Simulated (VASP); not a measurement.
Given:

```xyz
12
Lattice="3.9464 0.0000 0.0000 0.0000 3.9464 0.0000 0.0000 0.0000 26.9400" Properties=species:S:1:pos:R:3 pbc="T T T"
Ti     0.0000     0.0000     8.5950
Ti     0.0000     0.0000    12.5487
Ti     0.0000     0.0000    16.5859
Pt     1.9732     1.9732     8.5587
Pt     0.0000     1.9732    10.4862
Pt     1.9732     0.0000    10.4862
Pt     1.9732     1.9732    12.4705
Pt     0.0000     1.9732    14.4326
Pt     1.9732     3.9464    14.4326
Pt     1.9732     1.9732    16.4127
Pt     0.0000     1.9732    18.3154
Pt     1.9732     0.0000    18.3154
```

Level of theory: PBE GGA, VASP's PBE PAW potentials (set 64) (plane waves; VASP). Run with PREC = Normal, 400 eV cut-off, 7×7×1 Γ-centred mesh, first-order Methfessel-Paxton smearing of 0.10 eV, potentials Ti_sv Pt.

Unless said otherwise, spin-orbit coupling is left out, though it shifts the bands of the heavy elements here.

Problem. What does the run give for the energy per atom (σ→0), band gap (on the k-mesh) with the smallest direct gap where there is one?

Solution. 
```yaml
band gap (on the k-mesh): none (metal, semimetal or under 0.01 eV)
energy per atom (σ→0): -7.044 eV/atom
```

Only differences to runs with the same potentials and settings are physical.

The cell is a thin slab with vacuum, built from Pt3Ti (L1_2): (100) face.
